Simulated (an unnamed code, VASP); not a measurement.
**Te2Mo in two plane-wave programs**

Aim: how closely do two programs agree when they are given the same cell, functional and k mesh? The cell is taken from a series of runs on this material, whose earlier steps may have relaxed, scaled, displaced or heated it; both programs get it as it stands.

Calculated with the unnamed code; plane waves, with VASP 6.6.1 beside it; PBEsol.

## 1. Starting point

The cell holds 3 atoms: 1 Mo and 2 Te. Its edges and angles: a = 3.491 Å, b = 3.517 Å, c = 31.000 Å, α = 90.0°, β = 90.0°, γ = 119.8°. Vacuum lies along c.

Structure file:

```xyz
3
Lattice="3.4910 0.0000 0.0000 -1.7455 3.0535 0.0000 0.0000 0.0000 31.0000" Properties=species:S:1:pos:R:3
Mo    0.0000    2.0389   10.0000
Te    1.7455    1.0162   11.7966
Te    1.7455    1.0162    8.2034
```

## 2. VASP: zone-centre phonons, PBEsol, pair 1

Second derivatives magnify differences that forces hide, and they need a tight electronic threshold.

Lines of VASP's logs that name or quote its potential files are left out.

File INCAR:

```
SYSTEM = Te2Mo
PREC = Accurate
ENCUT = 500
EDIFF = 1E-08
NELM = 120
ISMEAR = 0
SIGMA = 0.01
LREAL = .FALSE.
ALGO = Normal
GGA = PS
NBANDS = 19
LASPH = .TRUE.
LORBIT = 11
LWAVE = .FALSE.
LCHARG = .FALSE.
ISIF = 2
IBRION = 8
GGA_COMPAT = .FALSE.
EFERMI = MIDGAP
NELMDL = -8
KPAR = 2
```

File POSCAR:

```
Te2Mo
1.0
    3.4909760873      0.0000000000      0.0000000000
   -1.7454880436      3.0535067154      0.0000000000
    0.0000000000      0.0000000000     31.0000000000
Mo Te
1 2
Direct
    0.3338610845      0.6677221690      0.3225806452
    0.6664027910      0.3328055821      0.3805370261
    0.6664027910      0.3328055821      0.2646242643
```

File KPOINTS:

```
Automatic mesh
0
Gamma
9 9 1
0 0 0
```

PAW data sets: Mo_sv and Te (PBE family, release 64).

On the command line:

```sh
$ mpirun -np 2 vasp_std
```

Numbers of over 12 decimals in the logs are rounded to 6 here.

What it wrote:

```text
[banner, memory and clock lines left out]
running    2 mpi-ranks, on    1 nodes
 distrk:  each k-point on    1 cores,    2 groups
 distr:  one band on    1 cores,    1 groups

 POSCAR found type information on POSCAR MoTe
 POSCAR found :  2 types and       3 ions
|                                                                             |
|               ----> ADVICE to this user running VASP <----                  |
|                                                                             |
|     You enforced a specific xc type in the INCAR file but a different       |
|     [... a line on the potential file left out ...]
|     I HOPE YOU KNOW WHAT YOU ARE DOING!                                     |
|                                                                             |

 LDA part: xc-table for (Slater+PW92), standard interpolation
 POSCAR, INCAR and KPOINTS ok, starting setup
 FFT: planning ... GRIDC
 FFT: planning ... GRID_SOFT
 FFT: planning ... GRID
 WAVECAR not read
 entering main loop
       N       E                     dE             d eps       ncg     rms          rms(c)
DAV:   1     0.130146387333E+03    0.13015E+03   -0.11875E+04  1350   0.958E+02
DAV:   2    -0.951322726056E+01   -0.13966E+03   -0.13698E+03  1345   0.190E+02
DAV:   3    -0.201613013267E+02   -0.10648E+02   -0.10372E+02  1336   0.462E+01
DAV:   4    -0.203770199681E+02   -0.21572E+00   -0.21521E+00  1348   0.679E+00
DAV:   5    -0.203795781309E+02   -0.25582E-02   -0.25578E-02  1324   0.838E-01
DAV:   6    -0.203796278120E+02   -0.49681E-04   -0.49681E-04  1366   0.961E-02
DAV:   7    -0.203796284389E+02   -0.62685E-06   -0.62654E-06  1333   0.116E-02
DAV:   8    -0.203796284575E+02   -0.18579E-07   -0.18231E-07  1404   0.144E-03    0.163E+01
DAV:   9    -0.199037993958E+02    0.47583E+00   -0.45722E+00   987   0.125E+01    0.624E+00
DAV:  10    -0.198831295636E+02    0.20670E-01   -0.46070E+00   986   0.103E+01    0.465E+00
DAV:  11    -0.196148265108E+02    0.26830E+00   -0.12996E+00   995   0.594E+00    0.148E+00
DAV:  12    -0.196174182557E+02   -0.25917E-02   -0.10621E-01  1193   0.175E+00    0.910E-01
DAV:  13    -0.196104513843E+02    0.69669E-02   -0.34430E-02  1056   0.108E+00    0.213E-01
DAV:  14    -0.196104011926E+02    0.50192E-04   -0.12581E-03  1172   0.216E-01    0.969E-02
[...]
DAV:  24    -0.196112877352E+02   -0.28848E-05   -0.61005E-08  1020   0.796E-04    0.397E-04
DAV:  25    -0.196112891195E+02   -0.13842E-05   -0.10775E-08   931   0.303E-04    0.168E-04
DAV:  26    -0.196112901026E+02   -0.98311E-06   -0.82586E-09   885   0.229E-04    0.224E-04
DAV:  27    -0.196112903014E+02   -0.19883E-06    0.20985E-09   862   0.140E-04    0.206E-04
DAV:  28    -0.196112904517E+02   -0.15032E-06    0.18057E-09   746   0.170E-04    0.544E-05
DAV:  29    -0.196112904682E+02   -0.16495E-07    0.30153E-09   672   0.382E-05    0.499E-05
DAV:  30    -0.196112904809E+02   -0.12710E-07    0.30397E-09   627   0.238E-05    0.862E-06
DAV:  31    -0.196112904822E+02   -0.12956E-08    0.31062E-09   595   0.931E-06
   1 F= -.19611290E+02 E0= -.19611290E+02  d E =0.000000E+00
 Linear response reoptimize wavefunctions to high precision
DAV:   1    -0.196112904834E+02   -0.11655E-08    0.31214E-09   603   0.104E-05
DAV:   2    -0.196112904834E+02   -0.40018E-10    0.31146E-09   616   0.303E-06
DAV:   3    -0.196112904834E+02    0.30923E-10    0.31114E-09   592   0.133E-06
 Linear response DOF=           6
 Linear response progress:
  Degree of freedom:   1/  6
       N       E                     dE             d eps       ncg     rms          rms(c)
RMM:   1    -0.779418918404E+00   -0.77942E+00    0.42382E+00  1674   0.208E+01
RMM:   2    -0.577787769266E+00    0.20163E+00   -0.30743E-01  2362   0.367E+00    0.130E-01
RMM:   3    -0.578020969296E+00   -0.23320E-03   -0.67036E-03  2969   0.520E-01    0.668E-02
RMM:   4    -0.577326663235E+00    0.69431E-03   -0.52213E-04  3357   0.141E-01    0.271E-02
RMM:   5    -0.577147558565E+00    0.17910E-03   -0.76044E-05  3454   0.438E-02    0.482E-03
[...]
RMM:   7    -0.577204941089E+00   -0.10987E-04   -0.46675E-06  3474   0.607E-03    0.126E-03
RMM:   8    -0.577213911040E+00   -0.89700E-05   -0.17675E-06  3378   0.300E-03    0.856E-04
RMM:   9    -0.577220348398E+00   -0.64374E-05   -0.14116E-06  3289   0.161E-03    0.115E-04
RMM:  10    -0.577221437471E+00   -0.10891E-05   -0.49867E-07  3713   0.823E-04    0.368E-05
RMM:  11    -0.577221395885E+00    0.41586E-07   -0.34514E-07  3576   0.423E-04    0.204E-05
RMM:  12    -0.577221655077E+00   -0.25919E-06   -0.17034E-07  3536   0.251E-04    0.134E-05
RMM:  13    -0.577221816888E+00   -0.16181E-06   -0.10712E-07  3645   0.152E-04    0.133E-05
RMM:  14    -0.577222061573E+00   -0.24469E-06   -0.29320E-08  3351   0.104E-04    0.641E-06
RMM:  15    -0.577222204457E+00   -0.14288E-06   -0.56147E-08  3539   0.677E-05    0.300E-06
RMM:  16    -0.577222135436E+00    0.69021E-07   -0.23002E-08  3120   0.443E-05    0.438E-06
RMM:  17    -0.577222164271E+00   -0.28835E-07   -0.26754E-08  3284   0.304E-05    0.397E-06
RMM:  18    -0.577222182345E+00   -0.18075E-07   -0.93948E-09  3275   0.229E-05    0.370E-06
RMM:  19    -0.577222236325E+00   -0.53980E-07   -0.10418E-08  3307   0.210E-05    0.666E-07
[...]
Degree of freedom:   3/  6
       N       E                     dE             d eps       ncg     rms          rms(c)
RMM:   1    -0.918831750758E+00   -0.91883E+00    0.46816E+00  1071   0.211E+01
RMM:   2    -0.722839994477E+00    0.19599E+00   -0.31676E-01  1418   0.343E+00    0.143E-01
RMM:   3    -0.722468123556E+00    0.37187E-03   -0.44578E-03  1638   0.459E-01    0.798E-02
RMM:   4    -0.721622166332E+00    0.84596E-03   -0.28601E-04  1877   0.118E-01    0.497E-02
RMM:   5    -0.721205484074E+00    0.41668E-03   -0.45390E-05  1886   0.378E-02    0.155E-02
RMM:   6    -0.721199805124E+00    0.56789E-05   -0.41049E-06  1846   0.125E-02    0.396E-03
RMM:   7    -0.721215501379E+00   -0.15696E-04   -0.13285E-06  1760   0.458E-03    0.263E-03
RMM:   8    -0.721213730404E+00    0.17710E-05    0.14547E-06  2021   0.132E-03    0.163E-03
RMM:   9    -0.721207399726E+00    0.63307E-05   -0.36939E-07  1755   0.113E-03    0.216E-04
RMM:  10    -0.721207889492E+00   -0.48977E-06    0.87077E-07  1961   0.366E-04    0.138E-04
RMM:  11    -0.721208414231E+00   -0.52474E-06   -0.10823E-07  1773   0.200E-04    0.854E-05
RMM:  12    -0.721209180169E+00   -0.76594E-06   -0.30185E-08  1692   0.365E-04    0.663E-05
RMM:  13    -0.721208887766E+00    0.29240E-06   -0.10790E-07  1763   0.116E-04    0.276E-05
RMM:  14    -0.721208774109E+00    0.11366E-06    0.14694E-08  1878   0.801E-05    0.137E-05
RMM:  15    -0.721208773301E+00    0.80807E-09   -0.29212E-07  1765   0.626E-05    0.110E-05
RMM:  16    -0.721208776077E+00   -0.27760E-08   -0.85893E-08  1815   0.300E-05    0.683E-06
 first order change of Fermi-energy  -0.74739E-04
 force on displaced ion       1 direction 3 :   0.000   0.002 -22.388
 Linear response progress:
  Degree of freedom:   4/  6
       N       E                     dE             d eps       ncg     rms          rms(c)
RMM:   1    -0.403363239129E-01   -0.40336E-01   -0.83493E-03  3850   0.948E-01
RMM:   2    -0.369294319701E-01    0.34069E-02   -0.40867E-03  2654   0.305E-01    0.753E-02
RMM:   3    -0.369772911891E-01   -0.47859E-04   -0.26424E-04  2675   0.765E-02    0.431E-02
RMM:   4    -0.369792043985E-01   -0.19132E-05   -0.17826E-05  2737   0.235E-02    0.261E-02
RMM:   5    -0.369856889816E-01   -0.64846E-05   -0.60943E-06  2603   0.161E-02    0.294E-03
RMM:   6    -0.369785837809E-01    0.71052E-05   -0.46002E-07  2827   0.406E-03    0.815E-04
RMM:   7    -0.369763522907E-01    0.22315E-05    0.88056E-08  2876   0.116E-03    0.652E-04
RMM:   8    -0.369759905946E-01    0.36170E-06   -0.15455E-07  2680   0.332E-04    0.400E-04
RMM:   9    -0.369756935021E-01    0.29709E-06    0.50513E-08  2597   0.200E-04    0.447E-05
RMM:  10    -0.369757336055E-01   -0.40103E-07    0.33960E-08  2979   0.634E-05    0.258E-05
RMM:  11    -0.369757243283E-01    0.92772E-08    0.44687E-09  2811   0.220E-05    0.820E-06
 first order change of Fermi-energy  -0.20532E-03
 force on displaced ion       2 direction 1 :  -6.911  -0.003   0.001
 Linear response progress:
  Degree of freedom:   5/  6
       N       E                     dE             d eps       ncg     rms          rms(c)
RMM:   1    -0.406476927846E-01   -0.40648E-01   -0.77216E-03  2331   0.950E-01
RMM:   2    -0.372268539598E-01    0.34208E-02   -0.42371E-03  1622   0.306E-01    0.753E-02
RMM:   3    -0.372666398761E-01   -0.39786E-04   -0.25328E-04  1614   0.771E-02    0.434E-02
RMM:   4    -0.372689951166E-01   -0.23552E-05   -0.57830E-06  1662   0.237E-02    0.264E-02
RMM:   5    -0.372774631419E-01   -0.84680E-05   -0.34719E-06  1591   0.164E-02    0.397E-03
RMM:   6    -0.372740611295E-01    0.34020E-05    0.40748E-06  1581   0.515E-03    0.211E-03
RMM:   7    -0.372689656422E-01    0.50955E-05   -0.12918E-06  1636   0.244E-03    0.538E-04
RMM:   8    -0.372679151949E-01    0.10504E-05   -0.12320E-07  1768   0.601E-04    0.488E-04
RMM:   9    -0.372676527892E-01    0.26241E-06    0.55668E-08  1724   0.220E-04    0.430E-05
RMM:  10    -0.372675292114E-01    0.12358E-06    0.28623E-08  1749   0.540E-05    0.116E-05
RMM:  11    -0.372675014468E-01    0.27765E-07    0.17225E-08  1708   0.231E-05    0.433E-06
RMM:  12    -0.372674947309E-01    0.67159E-08    0.41733E-09  1750   0.959E-06    0.183E-06
 first order change of Fermi-energy  -0.58928E-02
 force on displaced ion       2 direction 2 :  -0.000  -6.865   0.096
 Linear response progress:
  Degree of freedom:   6/  6
       N       E                     dE             d eps       ncg     rms          rms(c)
RMM:   1    -0.910511362666E-01   -0.91051E-01    0.21288E-02  2320   0.110E+00
RMM:   2    -0.864604933734E-01    0.45906E-02   -0.59138E-03  1636   0.343E-01    0.190E-01
RMM:   3    -0.863543217827E-01    0.10617E-03   -0.10387E-03  1514   0.172E-01    0.182E-01
RMM:   4    -0.862890809064E-01    0.65241E-04   -0.14597E-04  1483   0.720E-02    0.123E-01
RMM:   5    -0.863406104855E-01   -0.51530E-04   -0.11056E-04  1465   0.601E-02    0.108E-01
RMM:   6    -0.863075121926E-01    0.33098E-04   -0.10473E-04  1484   0.617E-02    0.978E-03
RMM:   7    -0.863111267466E-01   -0.36146E-05   -0.94662E-06  1708   0.158E-02    0.916E-03
RMM:   8    -0.863097839800E-01    0.13428E-05   -0.59077E-07  1676   0.395E-03    0.147E-02
RMM:   9    -0.863152729849E-01   -0.54890E-05   -0.12454E-06  1544   0.598E-03    0.494E-03
RMM:  10    -0.863160361424E-01   -0.76316E-06   -0.83728E-08  1611   0.134E-03    0.377E-03
RMM:  11    -0.863176016226E-01   -0.15655E-05    0.40994E-09  1626   0.458E-04    0.264E-03
RMM:  12    -0.863226059468E-01   -0.50043E-05    0.83943E-08  1603   0.766E-04    0.968E-04
RMM:  13    -0.863230976180E-01   -0.49167E-06    0.35801E-07  1682   0.298E-04    0.449E-04
RMM:  14    -0.863244321556E-01   -0.13345E-05    0.22485E-08  1818   0.384E-04    0.391E-04
RMM:  15    -0.863246284663E-01   -0.19631E-06   -0.11007E-07  1680   0.839E-05    0.377E-04
RMM:  16    -0.863249055443E-01   -0.27708E-06    0.31509E-07  1767   0.215E-04    0.968E-05
RMM:  17    -0.863249715523E-01   -0.66008E-07   -0.80782E-09  1831   0.815E-05    0.487E-05
RMM:  18    -0.863249478071E-01    0.23745E-07    0.57346E-08  1764   0.610E-05    0.454E-05
RMM:  19    -0.863249741908E-01   -0.26384E-07   -0.99071E-08  1736   0.279E-05    0.439E-05
RMM:  20    -0.863249900382E-01   -0.15847E-07   -0.19066E-08  1784   0.300E-05    0.182E-05
RMM:  21    -0.863249944359E-01   -0.43977E-08   -0.24263E-08  1740   0.157E-05    0.875E-06
 first order change of Fermi-energy   0.12332E+01
 force on displaced ion       2 direction 3 :   0.000   0.096 -12.698
 Linear response finished
```

From OUTCAR (step 2):

```text
ion  position               nearest neighbor table
   1  0.334  0.668  0.323-   2 2.71   3 2.71   2 2.71   3 2.71   2 2.71   3 2.71
   2  0.666  0.333  0.381-   1 2.71   1 2.71   1 2.71   3 3.59
   3  0.666  0.333  0.265-   1 2.71   1 2.71   1 2.71   2 3.59

  LATTYP: Found a base centered orthorhombic cell.
 ALAT       =     3.4909760873
 B/A-ratio  =     1.7493713157
 C/A-ratio  =     8.8800379105

 Subroutine GETGRP returns: Found  4 space group operations
 (whereof  2 operations were pure point group operations)

The static configuration has the point symmetry C_1h.
 The point group associated with its full space group is C_2v.

 Found     25 irreducible k-points:

   k-points           NKPTS =     25   k-points in BZ     NKDIM =     25   number of bands    NBANDS=     19

   dimension x,y,z NGX =    28 NGY =   28 NGZ =  240
   dimension x,y,z NGXF=    56 NGYF=   56 NGZF=  480

   ENCUT  =  500.0 eV  36.75 Ry    6.06 a.u.   6.36  6.41 56.52*2*pi/ulx,y,z

   NELECT =      26.0000    total number of electrons

 k-points in reciprocal lattice and weights: Automatic mesh
   0.00000000  0.00000000  0.00000000       0.012
   0.11111111  0.00000000  0.00000000       0.049
   0.22222222  0.00000000  0.00000000       0.049
   0.33333333  0.00000000  0.00000000       0.049
   0.44444444  0.00000000  0.00000000       0.049
   0.00000000  0.11111111  0.00000000       0.025
   0.11111111  0.11111111  0.00000000       0.049
   0.22222222  0.11111111  0.00000000       0.049
   0.33333333  0.11111111  0.00000000       0.049
[...]
0.00000000  0.44444444  0.00000000       0.025
   0.11111111  0.44444444  0.00000000       0.025

 average (electrostatic) potential at core
       1 -83.1672       2 -95.8850       3 -95.8850

  Total       -0.0784549     -0.5407570      0.1016311     -0.0000000      0.0000000      0.0000000
  in kB       -0.3803850     -2.6218348      0.4927537     -0.0000000      0.0000000      0.0000000
  external PRESSURE =      -0.8364887 kB  Pullay stress =       0.0000000 kB

  energy-cutoff  :      500.00
  volume of cell :      330.45
      direct lattice vectors                 reciprocal lattice vectors
     3.490976087  0.000000000  0.000000000     0.286452836  0.163746160  0.000000000
    -1.745488044  3.053506715  0.000000000     0.000000000  0.327492321  0.000000000
     0.000000000  0.000000000 31.000000000     0.000000000  0.000000000  0.032258065

 POSITION                                       TOTAL-FORCE (eV/Angst)
 -----------------------------------------------------------------------------------
      0.00000      2.03889     10.00000         0.000000      0.000454      0.000000
      1.74549      1.01622     11.79665        -0.000000     -0.000227      0.030654
      1.74549      1.01622      8.20335        -0.000000     -0.000227     -0.030654
 -----------------------------------------------------------------------------------
    total drift:                                0.000000     -0.000004      0.000017

 Eigenvectors and eigenvalues of the dynamical matrix
 ----------------------------------------------------

   1 f  =    8.859259 THz    55.664366 2PiTHz  295.513073 cm-1    36.638935 meV
             X         Y         Z           dx          dy          dz
      0.000000  2.038894 10.000000    -0.000000   -0.000000    0.852436
      1.745488  1.016224 11.796648     0.000000    0.004176   -0.369674
      1.745488  1.016224  8.203352    -0.000000   -0.004176   -0.369674

   2 f  =    7.139638 THz    44.859671 2PiTHz  238.152703 cm-1    29.527159 meV
             X         Y         Z           dx          dy          dz
      0.000000  2.038894 10.000000    -0.852500   -0.000000   -0.000000
      1.745488  1.016224 11.796648     0.369624    0.000000   -0.000000
      1.745488  1.016224  8.203352     0.369624    0.000000    0.000000

   3 f  =    7.110682 THz    44.677730 2PiTHz  237.186806 cm-1    29.407403 meV
             X         Y         Z           dx          dy          dz
      0.000000  2.038894 10.000000     0.000000   -0.852564   -0.000000
      1.745488  1.016224 11.796648    -0.000000    0.369421   -0.009780
      1.745488  1.016224  8.203352    -0.000000    0.369421    0.009780

   4 f  =    5.214015 THz    32.760622 2PiTHz  173.920815 cm-1    21.563423 meV
             X         Y         Z           dx          dy          dz
      0.000000  2.038894 10.000000    -0.000000    0.011679    0.000000
      1.745488  1.016224 11.796648     0.000000   -0.005240   -0.707039
      1.745488  1.016224  8.203352     0.000000   -0.005240    0.707039

   5 f  =    3.541802 THz    22.253800 2PiTHz  118.141804 cm-1    14.647710 meV
             X         Y         Z           dx          dy          dz
      0.000000  2.038894 10.000000     0.000000   -0.000000   -0.000000
      1.745488  1.016224 11.796648     0.707107    0.000000    0.000000
      1.745488  1.016224  8.203352    -0.707107   -0.000000    0.000000

   6 f  =    3.534488 THz    22.207844 2PiTHz  117.897833 cm-1    14.617462 meV
             X         Y         Z           dx          dy          dz
      0.000000  2.038894 10.000000    -0.000000    0.000000    0.005045
      1.745488  1.016224 11.796648     0.000000   -0.707094   -0.002171
      1.745488  1.016224  8.203352    -0.000000    0.707094   -0.002171

   7 f/i=    0.000153 THz     0.000960 2PiTHz    0.005096 cm-1     0.000632 meV
             X         Y         Z           dx          dy          dz
      0.000000  2.038894 10.000000     0.522727   -0.000000   -0.000000
      1.745488  1.016224 11.796648     0.602809   -0.000000   -0.000000
      1.745488  1.016224  8.203352     0.602809   -0.000000   -0.000000

   8 f/i=    0.001019 THz     0.006406 2PiTHz    0.034006 cm-1     0.004216 meV
             X         Y         Z           dx          dy          dz
      0.000000  2.038894 10.000000     0.000000    0.000000    0.522806
      1.745488  1.016224 11.796648     0.000000    0.000014    0.602774
      1.745488  1.016224  8.203352     0.000000   -0.000014    0.602774

   9 f/i=    0.002135 THz     0.013414 2PiTHz    0.071214 cm-1     0.008829 meV
             X         Y         Z           dx          dy          dz
      0.000000  2.038894 10.000000     0.000000    0.522493   -0.000000
      1.745488  1.016224 11.796648     0.000000    0.602910   -0.000153
      1.745488  1.016224  8.203352     0.000000    0.602910    0.000153

 ELASTIC MODULI CONTR FROM IONIC RELAXATION (kBar)
 Direction    XX          YY          ZZ          XY          YZ          ZX
 --------------------------------------------------------------------------------
 XX         -75.1792    -47.5968   -164.1169     -0.0000      0.0000      0.0000
 YY         -47.5968    -76.8532   -166.9151     -0.0000      0.0000      0.0000
 ZZ        -164.1169   -166.9151   -443.2524     -0.0000      0.0000      0.0000
 XY          -0.0000     -0.0000     -0.0000    -14.0343     -0.0000      0.0000
 YZ           0.0000      0.0000      0.0000     -0.0000   -218.0245     -0.0000
 ZX           0.0000      0.0000      0.0000      0.0000     -0.0000   -167.3545
 --------------------------------------------------------------------------------
```

This run has no spin polarisation, so a moment on Mo, if there is one, isn't seen.

(Part 1 of 3 ends here.)

[Lines on the potential files, build, host, timing and source positions are cut from VASP's logs without a mark.]

[Logs are printed without paths, hosts, clocks, repeated set-up lines and the standing remarks that a program may print on its own settings, such as how far it seeks lower states.]

[Hosts, paths, dates, database ids (printed as entryN), source tags and the programs' standing remarks are cut or masked in the printed files.]

[VASP runs that did not converge can be left out without a line of their own.]
